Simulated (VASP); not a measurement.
# LuP (P4/nmm) in VASP: notebook

Runs on LuP. Level: PBEsol. Tasks: single point, relaxation of shape and atoms at fixed volume.

All numbers are computed with VASP 6.6.1; they aren't measurements. Logs are shortened: lines on timing, memory, paths and dates and some standing lists are left out, and cuts for length are marked.

## (1) The crystal as given

Symmetry: P4/nmm, No. 129, tetragonal system. Conventional cell: a = 4.721 Å, b = 4.721 Å, c = 3.261 Å, α = 90.00°, β = 90.00°, γ = 90.00°. Lu (site symmetry 4mm) is surrounded by 8 P at 2.75 to 3.00 Å. P (site symmetry -4m2) is surrounded by 8 Lu at 2.75 to 3.00 Å.

The cell comes from a database or a generator and needn't be the stable form of this composition.

## (2) Single point, PBEsol

INCAR

```
ALGO = Normal
EDIFF = 1E-6
ENCUT = 520
GGA = PS
ISIF = 2
ISMEAR = 0
LASPH = True
LCHARG = False
LREAL = False
LWAVE = False
NBANDS = 38
NELM = 100
PREC = Accurate
SIGMA = 0.05
```

KPOINTS

```
k-points
0
Gamma
  6 6 10
```

POSCAR

```
LuP
1.0
    4.7205889310      0.0000000000      0.0000000000
    0.0000000000      4.7205889310      0.0000000000
    0.0000000000      0.0000000000      3.2606118434
Lu P
2 2
Direct
    0.5000000000      0.0000000000      0.4330350424
    0.0000000000      0.5000000000      0.5669649576
    0.0000000000      0.0000000000      0.0000000000
    0.5000000000      0.5000000000      0.0000000000
```

Potentials or basis: VASP PAW PBE potentials, release 64 (Lu, P).

On the command line:

```sh
cat potpaw_PBE.64/Lu/POTCAR potpaw_PBE.64/P/POTCAR > POTCAR
mpirun -np 1 vasp_std > vasp.out
```

OUTCAR:

```text
EDIFF = 1E-6
   ENCUT = 520
   GGA = PS
   ISIF = 2
   ISMEAR = 0
   LASPH = True
   LREAL = False
   NELM = 100
   PREC = Accurate

 ion  position               nearest neighbor table
   1  0.500  0.000  0.433-   3 2.75   4 2.75   4 2.75   3 2.75   4 3.00   3 3.00   3 3.00   4 3.00
                             2 3.37   2 3.37   2 3.37   2 3.37
   2  0.000  0.500  0.567-   3 2.75   4 2.75   3 2.75   4 2.75   3 3.00   3 3.00   4 3.00   4 3.00
                             1 3.37   1 3.37   1 3.37   1 3.37
   3  0.000  0.000  0.000-   1 2.75   2 2.75   2 2.75   1 2.75   2 3.00   2 3.00   1 3.00   1 3.00

   4  0.500  0.500  0.000-   1 2.75   2 2.75   1 2.75   2 2.75   2 3.00   1 3.00   2 3.00   1 3.00

  LATTYP: Found a simple tetragonal cell.
 ALAT       =     4.7205889310
 C/A-ratio  =     0.6907214102

  Lattice vectors:

 A1 = (   4.7205889310,   0.0000000000,   0.0000000000)
 A2 = (   0.0000000000,   4.7205889310,   0.0000000000)
 A3 = (   0.0000000000,   0.0000000000,   3.2606118434)

Analysis of symmetry for initial positions (statically):
=====================================================================
 Subroutine PRICEL returns:
 Original cell was already a primitive cell.

 Routine SETGRP: Setting up the symmetry group for a
 simple tetragonal supercell.

 Subroutine GETGRP returns: Found 16 space group operations
 (whereof  8 operations were pure point group operations)
 out of a pool of 16 trial point group operations.

The static configuration has the point symmetry D_2d.
 The point group associated with its full space group is D_4h.

Analysis of symmetry for dynamics (positions and initial velocities):
=====================================================================
 Subroutine PRICEL returns:
 Original cell was already a primitive cell.

 Routine SETGRP: Setting up the symmetry group for a
 simple tetragonal supercell.

 Subroutine GETGRP returns: Found 16 space group operations
 (whereof  8 operations were pure point group operations)
 out of a pool of 16 trial point group operations.

The dynamic configuration has the point symmetry D_2d.
 The point group associated with its full space group is D_4h.

 Subroutine INISYM returns: Found 16 space group operations
 (whereof  8 operations are pure point group operations),
 and found     1 'primitive' translations

----------------------------------------------------------------------------------------

                                     Primitive cell

  volume of cell :      72.6593

  direct lattice vectors                    reciprocal lattice vectors
     4.720588931  0.000000000  0.000000000     0.211837975  0.000000000  0.000000000
     0.000000000  4.720588931  0.000000000     0.000000000  0.211837975  0.000000000
     0.000000000  0.000000000  3.260611843     0.000000000  0.000000000  0.306690906

  length of vectors
     4.720588931  4.720588931  3.260611843     0.211837975  0.211837975  0.306690906

  position of ions in fractional coordinates (direct lattice)
     0.500000000  0.000000000  0.433035042
     0.000000000  0.500000000  0.566964958
     0.000000000  0.000000000  0.000000000
     0.500000000  0.500000000  0.000000000

  ion indices of the primitive-cell ions
   primitive index   ion index
                 1           1
                 2           2
                 3           3
                 4           4

----------------------------------------------------------------------------------------

 KPOINTS: k-points

Automatic generation of k-mesh.
 Grid dimensions read from file:
 generate k-points for:    6    6   10

 Generating k-lattice:

  Cartesian coordinates                     Fractional coordinates (reciprocal lattice)
     0.035306329  0.000000000  0.000000000     0.166666667  0.000000000  0.000000000
     0.000000000  0.035306329  0.000000000     0.000000000  0.166666667  0.000000000
     0.000000000  0.000000000  0.030669091     0.000000000  0.000000000  0.100000000

  Length of vectors
     0.035306329  0.035306329  0.030669091

  Shift w.r.t. Gamma in fractional coordinates (k-lattice)
     0.000000000  0.000000000  0.000000000

 Subroutine IBZKPT returns following result:
 ===========================================

 Found     60 irreducible k-points:

 Following reciprocal coordinates:
            Coordinates               Weight
  0.000000  0.000000  0.000000      1.000000
  0.166667  0.000000  0.000000      4.000000
  0.333333  0.000000  0.000000      4.000000
  0.500000  0.000000  0.000000      2.000000
  0.166667  0.166667  0.000000      4.000000
  0.333333  0.166667  0.000000      8.000000
[... 16 lines left out ...]
  0.333333  0.000000  0.200000      8.000000
  0.500000  0.000000  0.200000      4.000000
 [... further k-points ...]
   k-points           NKPTS =     60   k-points in BZ     NKDIM =     60   number of bands    NBANDS=     38
   number of dos      NEDOS =    301   number of ions     NIONS =      4
   total plane-waves  NPLWV =  31104
   dimension x,y,z NGX =    36 NGY =   36 NGZ =   24
   dimension x,y,z NGXF=    72 NGYF=   72 NGZF=   48
   ions per type =               2   2
   NGX,Y,Z   is equivalent  to a cutoff of  12.68, 12.68, 12.24 a.u.
   NGXF,Y,Z  is equivalent  to a cutoff of  25.36, 25.36, 24.47 a.u.
 SYSTEM =  unknown system
   PREC   = accura    normal or accurate (medium, high low for compatibility)
   ISTART =      0    job   : 0-new  1-cont  2-samecut
   ICHARG =      2    charge: 1-file 2-atom 10-const
   ISPIN  =      1    spin polarized calculation?
   LNONCOLLINEAR =      F non collinear calculations
   LSORBIT =      F    spin-orbit coupling
   LASPH  =      T    aspherical Exc in radial PAW
   ENCUT  =  520.0 eV  38.22 Ry    6.18 a.u.   8.78  8.78  6.06*2*pi/ulx,y,z
   NELM   =    100;   NELMIN=  2; NELMDL= -5     # of ELM steps
   EDIFF  = 0.1E-05   stopping-criterion for ELM
   LREAL  =      F    real-space projection
   EDIFFG = 0.1E-04   stopping-criterion for IOM
   NSW    =      0    number of steps for IOM
   IBRION =     -1    ionic relax: 0-MD 1-quasi-New 2-CG
   NFREE  =      0    steps in history (QN), initial steepest desc. (CG)
   ISIF   =      2    stress and relaxation
   ISYM   =      2    0-nonsym 1-usesym 2-fastsym
   POTIM  = 0.5000    time-step for ionic-motion
   TEBEG  =    0.0;   TEEND  =   0.0 temperature during run
   PSTRESS=    0.0 pullay stress
   NELECT =      60.0000    total number of electrons
   NUPDOWN=      -1.0000    fix difference up-down
   EMIN   =  10.00;   EMAX   =-10.00  energy-range for DOS
   EFERMI =   0.00;   METHOD = LEGACY
   ISMEAR =     0;   SIGMA  =   0.05  broadening in eV -4-tet -1-fermi 0-gaus
   EFERMI_NEDOS =   21; number of points for ismear=-14 and -15
   IALGO  =     38    algorithm
   IMIX   =      4    mixing-type and parameters
     AMIX     =   0.40;   BMIX     =  1.00
     AMIX_MAG =   1.60;   BMIX_MAG =  1.00
  volume/ion in A,a.u.               =      18.16       122.58
  Fermi-wavevector in a.u.,A,eV,Ry     =   1.535895  2.902420 32.095767  2.358972
  Thomas-Fermi vector in A             =   2.642619
   LORBIT       =      0    0 simple, 1 ext, 2 COOP (PROOUT), +10 PAW based schemes
   GGA     = PS    functional components
   LHFCALC =     F    Hartree Fock is set to
   AEXX    =    0.0000 exact exchange contribution
   IVDW    =     0    specifies the selected vdW correction
   LEPSILON=     F    determine dielectric tensor
   LRPA    =     F    only Hartree local field effects (RPA)
 non-spin polarized calculation
 Gauss-broadening in eV      SIGMA  =   0.05
  energy-cutoff  :      520.00
  volume of cell :       72.66
 maximum number of plane-waves:      1984
 NGX is ok and might be reduce to    36
   NGX = 17   NGY = 17   NGZ = 13

 number of electron      59.9999977 magnetization

 Free energy of the ion-electron system (eV)
  ---------------------------------------------------
  ext. energy  EPLUGINS =         0.00000000
  ---------------------------------------------------
  free energy    TOTEN  =       -25.57853517 eV

  energy without entropy =      -25.57630988  energy(sigma->0) =      -25.57742253

 E-fermi :   5.7309     XC(G=0): -11.9394

 val. band max:        5.7299554865   @ k =   0.3333   0.3333   0.5000
 cond. band min:       5.7424938494   @ k =   0.1667   0.0000   0.0000
 fundamental gap:      0.0125383629
 Fermi energy:         5.7308939490

 k-point     1 :       0.0000    0.0000    0.0000
  band No.  band energies     occupation
      1     -50.2888      2.00000
      2     -50.2588      2.00000
      3     -21.1871      2.00000
      4     -21.1871      2.00000
      5     -20.8571      2.00000
      6     -20.8571      2.00000
[... 30 lines left out ...]
     37      10.1252      0.00000
     38      10.3921      0.00000

 k-point     2 :       0.1667    0.0000    0.0000
  band No.  band energies     occupation
      1     -50.2868      2.00000
      2     -50.2608      2.00000
      3     -21.1717      2.00000
      4     -21.1655      2.00000
      5     -20.8872      2.00000
      6     -20.8797      2.00000
[... 30 lines left out ...]
     37      10.1371      0.00000
     38      10.3518      0.00000

 k-point     3 :       0.3333    0.0000    0.0000
  band No.  band energies     occupation
      1     -50.2812      2.00000
      2     -50.2662      2.00000
      3     -21.1252      2.00000
      4     -21.1061      2.00000
      5     -20.9620      2.00000
      6     -20.9411      2.00000
[... 30 lines left out ...]
     37       9.9850      0.00000
     38      11.1781      0.00000

 k-point     4 :       0.5000    0.0000    0.0000
  band No.  band energies     occupation
      1     -50.2737      2.00000
      2     -50.2737      2.00000
      3     -21.0505      2.00000
      4     -21.0505      2.00000
      5     -21.0241      2.00000
      6     -21.0241      2.00000
[... 30 lines left out ...]
     37      10.4983      0.00000
     38      10.4983      0.00000
[... 703 lines left out ...]
      4     -21.1388      2.00000
      5     -20.9851      2.00000
      6     -20.9219      2.00000
[... 30 lines left out ...]
     37      10.9579      0.00000
     38      11.3909      0.00000

 k-point    23 :       0.3333    0.0000    0.2000
  band No.  band energies     occupation
      1     -50.2735      2.00000
      2     -50.2587      2.00000
      3     -21.1045      2.00000
      4     -21.0814      2.00000
      5     -20.9758      2.00000
      6     -20.9532      2.00000
[... 30 lines left out ...]
     37      11.0957      0.00000
     38      11.5130      0.00000

 k-point    24 :       0.5000    0.0000    0.2000
  band No.  band energies     occupation
      1     -50.2660      2.00000
      2     -50.2660      2.00000
      3     -21.0393      2.00000
      4     -21.0393      2.00000
      5     -21.0023      2.00000
      6     -21.0023      2.00000
[... 30 lines left out ...]
     37      11.6172      0.00000
     38      11.6950      0.00000

 [... further k-points ...]

------------------------ aborting loop because EDIFF is reached ----------------------------------------

  FORCE on cell =-STRESS in cart. coord.  units (eV):
  Direction    XX          YY          ZZ          XY          YZ          ZX
  --------------------------------------------------------------------------------------
  -------------------------------------------------------------------------------------
  Total        2.0041514      2.0041514      2.0094711      0.0000000     -0.0000000      0.0000000
  in kB       44.1926081     44.1926081     44.3099104      0.0000000     -0.0000000      0.0000000
  external PRESSURE =      44.2317089 kB  Pullay stress =       0.0000000 kB

 VOLUME and BASIS-vectors are now :
 -----------------------------------------------------------------------------
  energy-cutoff  :      520.00
  volume of cell :       72.66
      direct lattice vectors                 reciprocal lattice vectors
     4.720588931  0.000000000  0.000000000     0.211837975  0.000000000  0.000000000
     0.000000000  4.720588931  0.000000000     0.000000000  0.211837975  0.000000000
     0.000000000  0.000000000  3.260611843     0.000000000  0.000000000  0.306690906

 POSITION                                       TOTAL-FORCE (eV/Angst)
 -----------------------------------------------------------------------------------
      2.36029      0.00000      1.41196        -0.000000      0.000000      0.009611
      0.00000      2.36029      1.84865         0.000000      0.000000     -0.009611
      0.00000      0.00000      0.00000         0.000000     -0.000000      0.000000
      2.36029      2.36029      0.00000        -0.000000      0.000000      0.000000
 -----------------------------------------------------------------------------------
    total drift:                                0.000000      0.000000      0.000000

  FREE ENERGIE OF THE ION-ELECTRON SYSTEM (eV)
  ---------------------------------------------------
  free  energy   TOTEN  =       -25.5785351728 eV

  energy  without entropy=      -25.5763098825  energy(sigma->0) =      -25.57742253
```

Run time: 3.9 min. Hardware: 1 thread of AMD EPYC 7R43 (Zen 3), shared host; peak memory 0.23 GiB.

Results:

- Free energy: -25.5785 eV
- Pressure: 4.4 GPa
- Largest force: 0.010 eV/Å
- Band gap on the k mesh: none (metal or under the smearing width)

Forces on the atoms (eV/Å):
```
Lu   0.000  0.000  0.010
Lu   0.000  0.000 -0.010
P    0.000  0.000  0.000
P    0.000  0.000  0.000
```

Caveat: the PAW data sets were made with another functional, which shifts forces and pressure a little. The run has no spin-orbit coupling, so splittings on Lu are missing.

## (3) Relaxation of shape and atoms at fixed volume, PBEsol

INCAR

```
PREC = Accurate
ENCUT = 600
EDIFF = 1E-7
ISMEAR = 0
SIGMA = 0.05
LREAL = False
LASPH = True
NELM = 100
ALGO = Normal
ISIF = 4
LWAVE = False
LCHARG = False
GGA = PS
IBRION = 2
NSW = 60
EDIFFG = -0.01
```

KPOINTS

```
Automatic mesh
0
Gamma
  6 6 10
```

POSCAR

```
LuP
1.0
    4.7176797955      0.0000000000      0.0000000000
    0.0000000000      4.7176797955      0.0000000000
    0.0000000000      0.0000000000      3.2646343657
Lu P
2 2
Direct
    0.5000000000      0.0000000000      0.4283076110
    0.0000000000      0.5000000000      0.5716923890
    0.0000000000      0.0000000000      0.0000000000
    0.5000000000      0.5000000000      0.0000000000
```

Potentials or basis: VASP PAW PBE potentials, release 64 (Lu, P).

On the command line:

```sh
cat potpaw_PBE.64/Lu/POTCAR potpaw_PBE.64/P/POTCAR > POTCAR
mpirun -np 1 vasp_std > vasp.out
```

Wall time 15 min (1 thread of AMD EPYC 7R43 (Zen 3), shared host); peak memory 0.28 GiB.

The run converged. Its results:

```
Free energy                  : -25.5804 eV
Energy gained by relaxing    : 0.3 meV/atom
Ionic steps                  : 5
Pressure after relaxing      : 4.4 GPa
Largest force after relaxing : 0.006 eV/Å
Band gap on the k mesh       : none (metal or under the smearing width)
```

Forces on the atoms (eV/Å):
```
Lu   0.000  0.000  0.006
Lu   0.000  0.000 -0.006
P    0.000  0.000  0.000
P    0.000  0.000  0.000
```

Step by step:
| step | energy change (eV) | largest force (eV/Å) | pressure (GPa) | volume (Å³) |
| --- | --- | --- | --- | --- |
| 1 | 0.0000 | 0.0486 | 4.57 | 72.66 |
| 2 | -0.0003 | 0.0408 | 4.54 | 72.66 |
| 3 | -0.0006 | 0.0244 | 4.47 | 72.66 |
| 4 | -0.0007 | 0.0198 | 4.45 | 72.66 |
| 5 | -0.0010 | 0.0063 | 4.44 | 72.66 |

Final structure:
```
CELL_PARAMETERS angstrom
4.72057 0.00000 0.00000
0.00000 4.72057 0.00000
0.00000 0.00000 3.26064
ATOMIC_POSITIONS crystal
Lu 0.50000 0.00000 0.43363
Lu 0.00000 0.50000 0.56637
P 0.00000 0.00000 0.00000
P 0.50000 0.50000 0.00000
```

Levels at points of the mesh, in eV from the Fermi level:
| k point | band 26 | band 27 | band 28 | band 29 | band 30 | band 31 | band 32 | band 33 | band 34 | band 35 |
| --- | --- | --- | --- | --- | --- | --- | --- | --- | --- | --- |
| (0.00, 0.00, 0.00) | -3.49 | -1.70 | -1.02 | -0.79 | 0.18 | 0.18 | 0.80 | 1.50 | 2.95 | 2.95 |
| (0.50, 0.00, 0.00) | -3.91 | -2.88 | -2.88 | -0.27 | -0.27 | 1.07 | 1.07 | 3.03 | 3.03 | 3.90 |
| (0.50, 0.50, 0.00) | -4.75 | -1.25 | -1.25 | -0.47 | -0.47 | 0.46 | 0.46 | 4.09 | 4.09 | 5.68 |
| (0.00, 0.00, 0.50) | -4.72 | -4.72 | -4.61 | -1.15 | -1.15 | 0.69 | 3.88 | 3.88 | 4.21 | 4.56 |
| (0.50, 0.00, 0.50) | -4.53 | -3.44 | -3.44 | -1.30 | -1.30 | 1.41 | 1.41 | 1.87 | 1.87 | 3.15 |
| (0.50, 0.50, 0.50) | -3.55 | -3.41 | -3.41 | -1.19 | -1.19 | 0.94 | 0.94 | 2.20 | 2.20 | 2.97 |

Caveat: the PAW data sets were made with another functional, which shifts forces and pressure a little. The run has no spin-orbit coupling, so splittings on Lu are missing.

(Part 1 of 2 ends here.)
